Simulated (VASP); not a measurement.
Write the native input for VASP 6.6.1 that does the following.

```
Task                    : density of states
Functional              : PBEsol
Potentials or basis     : VASP PAW PBE potentials, release 64 (O, H, Tm)
Cutoff                  : 520 eV
k mesh                  : 6 × 5 × 4, shifted
Occupations             : methfessel-paxton, width 0.0249 eV
Spin                    : no spin polarisation
Dipole correction       : no
k mesh for the DOS      : 9 × 8 × 6
Occupations for the DOS : tetrahedron
Further INCAR settings  : ALGO = Normal; EDIFF = 1e-07; NBANDS = 26
```

Crystal: TmH2O2.

```
O H Tm
1.0
     3.18085    0.16762    0.10833
    -0.65405    4.07112    0.37428
    -0.22026   -0.55683    4.10962
O H Tm
2 2 1
Direct
  0.85869 0.80313 0.77130
  0.74214 0.96239 0.27488
  0.43775 0.84289 0.93304
  0.82565 0.60685 0.32230
  0.30250 0.32511 0.63339
```

The cell was built by a generator and needn't be a form met in nature.

One way to write it, as run:

POSCAR

```
TmH2O2
1.0
    3.1808470000      0.1676160000      0.1083310000
   -0.6540470000      4.0711240000      0.3742760000
   -0.2202610000     -0.5568290000      4.1096180000
O H Tm
2 2 1
Direct
    0.8586920000      0.8031300000      0.7713040000
    0.7421410000      0.9623910000      0.2748850000
    0.4377540000      0.8428860000      0.9330410000
    0.8256540000      0.6068520000      0.3222970000
    0.3025010000      0.3251110000      0.6333920000
```

INCAR.step1

```
SYSTEM = TmH2O2
PREC = Accurate
ENCUT = 520
EDIFF = 1E-7
ISMEAR = 1
SIGMA = 0.0249
LREAL = .FALSE.
LASPH = .TRUE.
NELM = 100
ALGO = Normal
ISIF = 2
LWAVE = .FALSE.
LCHARG = .TRUE.
LMAXMIX = 6
GGA = PS
NBANDS = 26
```

KPOINTS.step1

```
Automatic mesh
0
Gamma
  6 5 4
  0.5 0 0
```

INCAR.step2

```
SYSTEM = TmH2O2
PREC = Accurate
ENCUT = 520
EDIFF = 1E-7
ISMEAR = -5
SIGMA = 0.0249
LREAL = .FALSE.
LASPH = .TRUE.
NELM = 100
ALGO = Normal
ISIF = 2
LWAVE = .FALSE.
LCHARG = .FALSE.
LMAXMIX = 6
GGA = PS
LORBIT = 11
NBANDS = 26
NEDOS = 2001
ICHARG = 11
```

KPOINTS.step2

```
regular mesh
0
G
  9 8 6
  0 0 0
```

Potentials or basis: VASP PAW PBE potentials, release 64 (O, H, Tm).

Launch:

```bash
$ cat potpaw_PBE.64/O/POTCAR potpaw_PBE.64/H/POTCAR potpaw_PBE.64/Tm/POTCAR > POTCAR
$ cp INCAR.step1 INCAR
$ cp KPOINTS.step1 KPOINTS
$ mpirun -np 1 vasp_std > vasp.out
$ cp INCAR.step2 INCAR
$ cp KPOINTS.step2 KPOINTS
$ mpirun -np 1 vasp_std > vasp.out
```

It gave:

```json
{
 "Valence electrons inside the program's atomic spheres": "O 4.83, 4.78; H 0.36, 0.41; Tm 20.95"
}
```

Caveat: the k mesh is coarse (spacing up to 0.38 Å⁻¹), so the values aren't converged; an odd number of electrons without spin polarisation forces a metal; a magnetic or distorted state may lie lower; the run has no spin polarisation; without U or exact exchange the f levels are misplaced, which can close gaps and shift moments and volumes.

Wall time 5.3 min on 1 thread of Intel(R) Xeon(R) Platinum 8375C CPU @ 2.90GHz (Ice Lake), on a shared host, peak memory 0.42 GiB.
